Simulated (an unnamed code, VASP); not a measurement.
# TiTeSe in two plane-wave programs, part 2 of 2

One calculation is typed for both programs; each brings its own data sets. How far apart do they land? Of the first pair: The structure shown is the start of the unnamed-code relaxation below; VASP solves that cell, so the two are compared at the walk's first step.

VASP 6.6.1 and the unnamed code.

So far. Step 3 (VASP: single point, PBEsol, start cell, pair 1): The run ends at a pressure of -0.23 GPa, with forces up to 0.068 eV/Å.

## 7. VASP: single point, PBEsol, relaxed atoms in a fixed cell, pair 2

Level of this step: PBEsol, no spin polarisation; plane waves and PAW (Ti_sv, Se, Te) (VASP).

The same cell, functional, mesh and smearing now go to VASP, with its own data sets.

The input, INCAR:

```
SYSTEM = TiTeSe
PREC = Accurate
ENCUT = 400
EDIFF = 1E-06
NELM = 120
ISMEAR = 1
SIGMA = 0.2
LREAL = .FALSE.
ALGO = Normal
GGA = PS
NBANDS = 18
LASPH = .TRUE.
LORBIT = 11
LWAVE = .FALSE.
LCHARG = .FALSE.
ISIF = 2
LDIPOL = .TRUE.
IDIPOL = 3
DIPOL = 0.5 0.5 0.332
LVHAR = .TRUE.
GGA_COMPAT = .FALSE.
NELMDL = -8
KPAR = 2
```

The input, POSCAR:

```
TiTeSe
1.0
    3.6414286744      0.0000000000      0.0000000000
   -1.8207143372      3.0917350374      0.0000000000
    0.0000000000      0.0000000000     30.0000000000
Ti Se Te
1 1 1
Direct
    0.9996036408      0.9992072815      0.3370353071
    0.3351869602      0.6703739204      0.3839191951
    0.6652093991      0.3304187981      0.2757121644
```

The input, KPOINTS:

```
Automatic mesh
0
Gamma
15 15 1
0 0 0
```

PAW data sets: Ti_sv, Se and Te (PBE family, release 64).

Run with:

```sh
mpirun -np 2 vasp_std
```

Numbers of over 12 decimals in the logs are rounded to 6 here.

What it wrote:

```text
[banner, memory and clock lines left out]
running    2 mpi-ranks, on    1 nodes
[...]
[... a notice as in an earlier step ...]

 LDA part: xc-table for (Slater+PW92), standard interpolation
 POSCAR, INCAR and KPOINTS ok, starting setup
[...]
entering main loop
       N       E                     dE             d eps       ncg     rms          rms(c)
DAV:   1     0.148020178995E+03    0.14802E+03   -0.94247E+03  2816   0.814E+02
DAV:   2     0.692363868570E-01   -0.14795E+03   -0.14486E+03  3088   0.220E+02
DAV:   3    -0.199919129560E+02   -0.20061E+02   -0.19977E+02  4178   0.735E+01
DAV:   4    -0.209607546301E+02   -0.96884E+00   -0.96538E+00  3160   0.158E+01
[...]
DAV:  28    -0.184179992624E+02   -0.15092E-05   -0.21168E-08  1658   0.643E-04    0.403E-04
DAV:  29    -0.184180002905E+02   -0.10282E-05   -0.28887E-08  1784   0.846E-04    0.244E-04
DAV:  30    -0.184180005870E+02   -0.29643E-06   -0.35658E-09  1430   0.280E-04
   1 F= -.18418001E+02 E0= -.18418234E+02  d E =0.700367E-03
```

Hardware: 2 MPI ranks of Intel Xeon Platinum 8259CL at 2.50GHz (Skylake/Cascade Lake), shared host.

Parts of OUTCAR (step 7):

```text
  Total       -0.7395344     -0.1898946      0.0062028      0.0000000      0.0017278      0.0000000
  in kB       -3.5081137     -0.9007990      0.0294239      0.0000000      0.0081960      0.0000000
  external PRESSURE =      -1.4598296 kB  Pullay stress =       0.0000000 kB

 POSITION                                       TOTAL-FORCE (eV/Angst)
 -----------------------------------------------------------------------------------
      1.82071      3.08928     10.11106        -0.000000     -0.000450     -0.004144
     -0.00000      2.07262     11.51758         0.000000      0.000796      0.030091
      1.82071      1.02157      8.27136        -0.000000     -0.000346     -0.025947
 -----------------------------------------------------------------------------------
    total drift:                               -0.000000      0.000108      0.000351

  FREE ENERGIE OF THE ION-ELECTRON SYSTEM (eV)
  ---------------------------------------------------
  free  energy   TOTEN  =       -18.4180005870 eV

  energy  without entropy=      -18.4187009537  energy(sigma->0) =      -18.41823404

[... 2 parts as in an earlier step ...]

[... 1 further part left out ...]
[key lines of the parts left out:]
E-fermi :  -2.5912
```

The run ends at a pressure of -0.15 GPa, with forces up to 0.030 eV/Å.

## 8. Differences

What differs besides the data sets and the points named for the pairs above, as far as they apply: the data sets hold 44 valence electrons in the unnamed code (on its PAW soft_1 files) and 24 in VASP. Total energies have different zeros and are not compared.

The largest component of a force difference here is 30 meV/Å. Where the cell holds vacuum, a pressure given here is an average over it and none of the material.

## 9. The unnamed code: relaxation, PBEsol

The two programs are compared at the cell with which this relaxation starts, whose forces are those of its first step.

The structure compared here is the start of the unnamed-code relaxation; VASP solves that cell, so the two are compared at the walk's first step.

The input, input.yaml:

```yaml
crystal:
  lattice:
    - [3.7485295177, 0.0, 0.0]
    - [-1.8742647589, 3.0917350374, 0.0]
    - [0.0, 0.0, 30.0]
  atoms:
    - { symbol: Ti, position: [-0.0009967485, -0.0019934969, 0.3371317906] }
    - { symbol: Se, position: [0.3370670001, 0.6741340003, 0.3832996499] }
    - { symbol: Te, position: [0.6639297483, 0.3278594967, 0.2762352262] }
  periodic: [true, true, false]
kpoints:
  mp_grid: { grid: [15, 15, 1] }
hamiltonian:
  xc: pbesol
  pseudopotentials: { kind: paw, paw: { folder: soft_1 }, xc_functional: pbe }
scf:
  occupations: { method: methfessel_paxton, width: 0.2 }
output:
  forces: true
  stress: true
  eigenvalues: true
relax:
  adjacent_minimum: "off"
  f_tol: 0.001
  max_steps: 60
```

Run with:

```sh
dft run input.yaml --threads 4 --pin off --max-ram 16384MiB --backend cpu --events-out ev --progress --plain --runs-dir out
```

What it wrote:

```text
[...]
Crystal: 3 atoms, lattice volume = 347.684 Å³
Basis set: ecut = 420 eV, 6741 PW (Γ), exchange–correlation on 54×50×432 points (8 copies of the dense FFT grid, shifted against one another)
Bands: 27, of which v1, the nominal top of the filled ones, is band 22 counted from 1 (21 counted from 0)
Symmetry: 2 space group operations
[...]
F+E_penalty+E_count = -14802.39548594 eV   max|allowed force component| = 3.800e-4 eV/Å
  cell:  # Å, volume = 347.6838 Å³
    - [3.7485295177, 3.0310824244822055e-11, 0.0]
    - [-1.874264758875, 3.091735, 0.0]
    - [0.0, 0.0, 30.0]
  atoms:
    - { symbol: Ti, position: [-0.00135772, -0.00271544, 0.337186] }
    - { symbol: Se, position: [0.337996, 0.675992, 0.382988] }
    - { symbol: Te, position: [0.663362, 0.326723, 0.276492] }
[key lines of the parts left out:]
SCF converged after 4 iterations
Free energy (F): -14802.395486 eV
Fermi energy:    -4.951477 eV
P = ½ c Tr σ = -1.4959 N/m
```

Wall time 68 s (4 threads of Arm Neoverse V2, shared host); peak memory 1 GiB.

## 10. VASP: single point, PBEsol, start cell, pair 3

The same cell, functional, mesh and smearing now go to VASP, with its own data sets.

INCAR is that of step 7.

The input, POSCAR:

```
TiTeSe
1.0
    3.7485295177      0.0000000000      0.0000000000
   -1.8742647589      3.0917350374      0.0000000000
    0.0000000000      0.0000000000     30.0000000000
Ti Se Te
1 1 1
Direct
    0.9990033105      0.9980066209      0.3371318000
    0.3370670473      0.6741340945      0.3832996333
    0.6639297980      0.3278595959      0.2762352333
```

KPOINTS is that of step 7.

Run with:

```sh
mpirun -np 2 vasp_std
```

What it wrote:

```text
[... set-up lines as in an earlier step ...]
 entering main loop
       N       E                     dE             d eps       ncg     rms          rms(c)
DAV:   1     0.145126395379E+03    0.14513E+03   -0.93625E+03  2824   0.806E+02
DAV:   2    -0.338696825858E+00   -0.14547E+03   -0.14226E+03  3096   0.218E+02
DAV:   3    -0.201539366978E+02   -0.19815E+02   -0.19711E+02  4184   0.728E+01
DAV:   4    -0.210832044061E+02   -0.92927E+00   -0.92576E+00  3192   0.156E+01
[...]
DAV:  27    -0.183823218948E+02   -0.17246E-05   -0.24814E-08  1700   0.778E-04    0.599E-04
DAV:  28    -0.183823237429E+02   -0.18481E-05   -0.32614E-08  1758   0.565E-04    0.361E-04
DAV:  29    -0.183823245389E+02   -0.79601E-06   -0.17338E-08  1612   0.692E-04
   1 F= -.18382325E+02 E0= -.18382857E+02  d E =0.159672E-02
```

OUTCAR, selected parts (step 10):

```text
  Total       -1.9190822     -0.5316955     -0.2231617      0.0000000      0.0716686     -0.0000000
  in kB       -8.8434090     -2.4501299     -1.0283613      0.0000000      0.3302592     -0.0000000
  external PRESSURE =      -4.1073001 kB  Pullay stress =       0.0000000 kB

 POSITION                                       TOTAL-FORCE (eV/Angst)
 -----------------------------------------------------------------------------------
      1.87426      3.08557     10.11395         0.000000     -0.020573      0.019480
      0.00000      2.08424     11.49899        -0.000000      0.034194     -0.055123
      1.87426      1.01365      8.28706         0.000000     -0.013621      0.035643
 -----------------------------------------------------------------------------------
    total drift:                               -0.000000      0.000307      0.000538

  FREE ENERGIE OF THE ION-ELECTRON SYSTEM (eV)
  ---------------------------------------------------
  free  energy   TOTEN  =       -18.3823245389 eV

  energy  without entropy=      -18.3839212605  energy(sigma->0) =      -18.38285678

[... 1 part as in an earlier step ...]

[... 2 further parts left out ...]
[key lines of the parts left out:]
E-fermi :  -2.6875
```

The run ends at a pressure of -0.41 GPa, with forces up to 0.065 eV/Å.

## 11. Side by side

What differs besides the data sets and the points named for the pairs above, as far as they apply: the data sets hold 44 valence electrons in the unnamed code (on its PAW soft_1 files) and 24 in VASP. Total energies have different zeros and are not compared.

Forces (eV/Å; atoms numbered as in POSCAR):

| atom | unnamed code x, y, z | VASP x, y, z |
| --- | --- | --- |
| Ti1 | 0.000, -0.019, 0.022 | 0.000, -0.021, 0.019 |
| Se2 | 0.000, 0.032, -0.083 | 0.000, 0.034, -0.055 |
| Te3 | 0.000, -0.013, 0.061 | 0.000, -0.014, 0.036 |

The forces differ by 13 meV/Å r.m.s., which is 47.6 % of the r.m.s. force of 0.027 eV/Å (both taken over all components). Where the cell holds vacuum, a pressure given here is an average over it and none of the material.

## 12. Outcome

```yaml
r_m_s_force_difference_single_point_pbesol_start_cell_pair_1: 13 meV/Å
r_m_s_force_difference_single_point_pbesol_relaxed_atoms_in_a_fixed_cell_pair_2: 13 meV/Å
r_m_s_force_difference_single_point_pbesol_start_cell_pair_3: 13 meV/Å
```

The r.m.s. force difference is 13 meV/Å (single point, PBEsol, relaxed atoms in a fixed cell, pair 2), beyond the 12 meV/Å picked in this series as the mark of a large difference. The data sets hold unlike numbers of valence electrons (44 in the unnamed code and 24 in VASP), so part of the differences may come from the potentials. Single point, PBEsol, start cell, pair 1, VASP with the data sets Ti_sv, Se and Te_sv_GW and a cutoff of 520 eV: r.m.s. force difference goes from 13 to 9.5 meV/Å. What causes the difference of the single point, PBEsol, relaxed atoms in a fixed cell, pair 2 pair stays open here. What causes the difference of the single point, PBEsol, start cell, pair 3 pair stays open here. 1 further pair of this series is not shown here. Such differences can come from data sets, numerical settings and the points named under the comparisons, not from the functional's error against experiment.

[Lines on the potential files, build, host, timing and source positions are cut from VASP's logs without a mark.]

[Logs are printed without paths, hosts, clocks, repeated set-up lines and the standing remarks that a program may print on its own settings, such as how far it seeks lower states.]

[Hosts, paths, dates, database ids (printed as entryN), source tags and the programs' standing remarks are cut or masked in the printed files.]

[VASP runs that did not converge can be left out without a line of their own.]
